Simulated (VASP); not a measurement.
Computed with PBEsol GGA, VASP's PBE PAW potentials (set 64) (plane waves; VASP).

The input files of a VASP run:

### INCAR
```
SYSTEM=KMgF3
PREC=Accurate; ENCUT=520; LREAL=.FALSE.
LASPH=.TRUE.
EDIFF=1E-6; NELM=100; ALGO=Normal
ISMEAR=0; SIGMA=0.05
GGA=PS
IBRION=2; NSW=60; ISIF=3
EDIFFG=-0.02
LWAVE=.FALSE.; LCHARG=.FALSE.
```

File KPOINTS:
```
Automatic mesh
0
G
 5 5 5
```

File POSCAR:
```
KMgF3
1.0
  3.9900000000   0.0000000000   0.0000000000
  0.0000000000   3.9900000000   0.0000000000
  0.0000000000   0.0000000000   3.9900000000
K Mg F
1 1 3
Direct
  0.0000000000   0.0000000000   0.0000000000
  0.5000000000   0.5000000000   0.5000000000
  0.5000000000   0.0000000000   0.5000000000
  0.0000000000   0.5000000000   0.5000000000
  0.5000000000   0.5000000000   0.0000000000
```

POTCAR, in this order: K_sv Mg F (PBE.64 set). Program: vasp_std.

Output of the run:

OUTCAR:
```
 ion  position               nearest neighbor table
   1  0.000  0.000  0.000-   3 2.82   4 2.82   5 2.82   3 2.82   4 2.82   4 2.82   5 2.82   4 2.82
                             3 2.82   5 2.82   3 2.82   5 2.82   2 3.46   2 3.46   2 3.46   2 3.46
   2  0.500  0.500  0.500-   3 2.00   4 2.00   5 2.00   5 2.00   3 2.00   4 2.00   1 3.46   1 3.46
                             1 3.46   1 3.46   1 3.46   1 3.46   1 3.46   1 3.46
   3  0.500  0.000  0.500-   2 2.00   2 2.00   1 2.82   1 2.82   1 2.82   1 2.82
   4  0.000  0.500  0.500-   2 2.00   2 2.00   1 2.82   1 2.82   1 2.82   1 2.82
   5  0.500  0.500  0.000-   2 2.00   2 2.00   1 2.82   1 2.82   1 2.82   1 2.82
  LATTYP: Found a simple cubic cell.
 ALAT       =     3.9900000000
 Subroutine PRICEL returns:
 Original cell was already a primitive cell.
 Subroutine GETGRP returns: Found 48 space group operations
The static configuration has the point symmetry O_h .
The dynamic configuration has the point symmetry O_h .
 Subroutine INISYM returns: Found 48 space group operations
 Subroutine IBZKPT returns following result:
 Found     10 irreducible k-points:

 Following reciprocal coordinates:
            Coordinates               Weight
  0.000000  0.000000  0.000000      1.000000
  0.200000  0.000000  0.000000      6.000000
  0.400000  0.000000  0.000000      6.000000
  0.200000  0.200000  0.000000     12.000000
...
```

### OSZICAR
```
       N       E                     dE             d eps       ncg     rms          rms(c)
DAV:   1     0.242066564738E+03    0.24207E+03   -0.17906E+04   400   0.157E+03
DAV:   2    -0.164307382191E+02   -0.25850E+03   -0.25235E+03   520   0.390E+02
DAV:   3    -0.267235274510E+02   -0.10293E+02   -0.10267E+02   476   0.767E+01
DAV:   4    -0.271351286921E+02   -0.41160E+00   -0.41060E+00   692   0.118E+01
DAV:   5    -0.271365061982E+02   -0.13775E-02   -0.13775E-02   468   0.681E-01    0.813E+00
DAV:   6    -0.252978697001E+02    0.18386E+01   -0.77946E+00   440   0.208E+01    0.384E+00
DAV:   7    -0.252720568415E+02    0.25813E-01   -0.21677E-01   540   0.323E+00    0.242E+00
DAV:   8    -0.252627726004E+02    0.92842E-02   -0.62571E-02   456   0.278E+00    0.267E-01
DAV:   9    -0.252627290503E+02    0.43550E-04   -0.13737E-02   536   0.850E-01    0.124E-01
DAV:  10    -0.252628516899E+02   -0.12264E-03   -0.10993E-03   516   0.263E-01    0.832E-02
DAV:  11    -0.252628832418E+02   -0.31552E-04   -0.21963E-04   480   0.114E-01    0.257E-02
DAV:  12    -0.252628797845E+02    0.34574E-05   -0.78426E-05   452   0.639E-02    0.517E-03
DAV:  13    -0.252628798572E+02   -0.72684E-07   -0.10503E-06   332   0.936E-03
   1 F= -.25262880E+02 E0= -.25262880E+02  d E =-.252629E+02
       N       E                     dE             d eps       ncg     rms          rms(c)
DAV:   1    -0.252671144429E+02   -0.42347E-02   -0.79413E-02   420   0.267E+00    0.496E-01
DAV:   2    -0.252633500497E+02    0.37644E-02   -0.17536E-02   420   0.106E+00    0.932E-02
DAV:   3    -0.252631474146E+02    0.20264E-03   -0.36227E-04   604   0.166E-01    0.530E-02
DAV:   4    -0.252631092633E+02    0.38151E-04   -0.14662E-04   704   0.739E-02    0.419E-02
DAV:   5    -0.252631178966E+02   -0.86333E-05   -0.16336E-05   632   0.301E-02    0.837E-03
DAV:   6    -0.252631169734E+02    0.92317E-06   -0.54208E-06   552   0.190E-02
   2 F= -.25263117E+02 E0= -.25263117E+02  d E =-.237116E-03
```

### OUTCAR
```
------------------------ aborting loop because EDIFF is reached ----------------------------------------
  FORCE on cell =-STRESS in cart. coord.  units (eV):
  Direction    XX          YY          ZZ          XY          YZ          ZX
  --------------------------------------------------------------------------------------
  Total       -0.0171642     -0.0171642     -0.0171642      0.0000000      0.0000000      0.0000000
  in kB       -0.4344722     -0.4344722     -0.4344722      0.0000000      0.0000000      0.0000000
  external PRESSURE =      -0.4344722 kB  Pullay stress =       0.0000000 kB
  volume of cell :       63.30
      direct lattice vectors                 reciprocal lattice vectors
     3.985264381  0.000000000 -0.000000000     0.250924382  0.000000000  0.000000000
    -0.000000000  3.985264381  0.000000000    -0.000000000  0.250924382  0.000000000
    -0.000000000 -0.000000000  3.985264381     0.000000000 -0.000000000  0.250924382
 POSITION                                       TOTAL-FORCE (eV/Angst)
 -----------------------------------------------------------------------------------
      0.00000      0.00000      0.00000         0.000000      0.000000      0.000000
      1.99263      1.99263      1.99263         0.000000      0.000000      0.000000
      1.99263      0.00000      1.99263         0.000000     -0.000000      0.000000
     -0.00000      1.99263      1.99263        -0.000000     -0.000000      0.000000
      1.99263      1.99263      0.00000         0.000000      0.000000      0.000000
 -----------------------------------------------------------------------------------
    total drift:                                0.000000      0.000000     -0.000000
  FREE ENERGIE OF THE ION-ELECTRON SYSTEM (eV)
  ---------------------------------------------------
  free  energy   TOTEN  =       -25.2631169734 eV

  energy  without entropy=      -25.2631169734  energy(sigma->0) =      -25.26311697

 reached required accuracy - stopping structural energy minimisation
```
(Selected blocks of OUTCAR.)

### CONTCAR
```
KMgF3
   1.00000000000000
     3.9852643809448094    0.0000000000000000   -0.0000000000000000
    -0.0000000000000000    3.9852643809448094    0.0000000000000000
    -0.0000000000000000   -0.0000000000000000    3.9852643809448094
  K               Mg              F
     1     1     3
Direct
     0.0000000000000000    0.0000000000000000    0.0000000000000000
     0.5000000000000000    0.5000000000000000    0.5000000000000000
     0.5000000000000000    0.0000000000000000    0.5000000000000000
     0.0000000000000000    0.5000000000000000    0.5000000000000000
     0.5000000000000000    0.5000000000000000    0.0000000000000000
```

The compound is KMgF3 in the cubic perovskite structure. This run relaxes it. Symmetry was kept, so distortions that lower it aren't found. The start is an ideal cubic cell with a lattice constant of 3.99 Å.
